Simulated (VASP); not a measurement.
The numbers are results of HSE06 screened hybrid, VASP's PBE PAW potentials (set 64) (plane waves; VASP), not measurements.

Input for VASP

File KPOINTS:
```
Automatic mesh
0
Gamma
6 6 6
0 0 0
```

File POSCAR:
```
HgS
1
    0.0000000000     2.9074201782     2.9074201782
    2.9074201782     0.0000000000     2.9074201782
    2.9074201782     2.9074201782     0.0000000000
Hg S
1 1
Direct
  0.0000000000   0.0000000000   0.0000000000
  0.2500000000   0.2500000000   0.2500000000
```

### INCAR
```
! general
SYSTEM   = HgS
PREC     = Accurate
ENCUT    = 520   ! plane-wave cut-off (eV)
LREAL    = F   ! projection in real space or not
LASPH    = T   ! aspherical one-centre terms
ISYM     = 3

! electronic loop
EDIFF    = 1E-6
NELM     = 60
ALGO     = Normal
LMAXMIX  = 6   ! l cut-off of mixed one-centre charges

! smearing
ISMEAR   = 0
SIGMA    = 0.05   ! width (eV)

! functional
GGA      = PE
LHFCALC  = T
AEXX     = 0.25
HFSCREEN = 0.2
PRECFOCK = Fast

! ions
ISIF     = 2

! output
LWAVE    = F
LCHARG   = F
```

POTCAR, in this order: Hg S (PBE.64 set). Program: vasp_std. Read from the step before: WAVECAR.

Unless said otherwise, spin-orbit coupling is left out, though it shifts the bands of the heavy elements here.

### Question
Predict the energy per atom (σ→0), pressure, band gap (on the k-mesh).

### Answer

```
Property                           Value
------------------------  --------------
energy per atom (σ→0)     -2.935 eV/atom
band gap (on the k-mesh)         0.48 eV
pressure                        4.02 GPa
```

File OSZICAR:
```
...
DAV:   3    -0.586967259231E+01    0.14262E-02   -0.50913E-03   476   0.971E-01    0.801E-01
DAV:   4    -0.586945203982E+01    0.22055E-03   -0.65847E-04   461   0.264E-01    0.477E-01
DAV:   5    -0.586940192804E+01    0.50112E-04   -0.82653E-05   446   0.787E-02    0.286E-01
DAV:   6    -0.586938975192E+01    0.12176E-04   -0.16662E-05   446   0.360E-02    0.171E-01
DAV:   7    -0.586938514854E+01    0.46034E-05   -0.26086E-06   441   0.162E-02    0.102E-01
DAV:   8    -0.586938400079E+01    0.11478E-05   -0.11895E-06   308   0.103E-02    0.613E-02
DAV:   9    -0.586938383032E+01    0.17047E-06   -0.61233E-07   268   0.724E-03
   1 F= -.58693838E+01 E0= -.58693838E+01  d E =-.704680E-13
```

The compound is HgS in the zinc blende structure, metacinnabar; cinnabar is the stable form. This cell is one point of a volume scan, at 0.91 of the reference volume. The cell's shape comes from a PBE relaxation.
